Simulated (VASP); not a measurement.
Data:

```
SrS
1.0
    0.00000     3.01000     3.01000
    3.01000     0.00000     3.01000
    3.01000     3.01000     0.00000
Sr S
1 1
Cartesian
  0.00000   0.00000   0.00000
  3.01000   3.01000   3.01000
```

Method: PBE GGA, VASP's PBE PAW potentials (set 64) (plane waves; VASP). Settings: 400 eV cut-off, KSPACING 0.3 per Å, Gaussian smearing of 0.050 eV, potentials Sr_sv S.

Problem. Estimate the energy per atom (σ→0), pressure.

Solution. 
| Property | Value |
|---|---|
| energy per atom (σ→0) | -5.028 eV/atom |
| pressure | 1.07 GPa |

The absolute energy has meaning only against runs of the same code, potentials and settings.

The compound is SrS in the rock salt structure. The cell was not relaxed at this level. The run is one of a series of settings (KGAMMA = .FALSE., KSPACING = 0.3, KPOINTS file removed against the base run), some of them coarse on purpose.
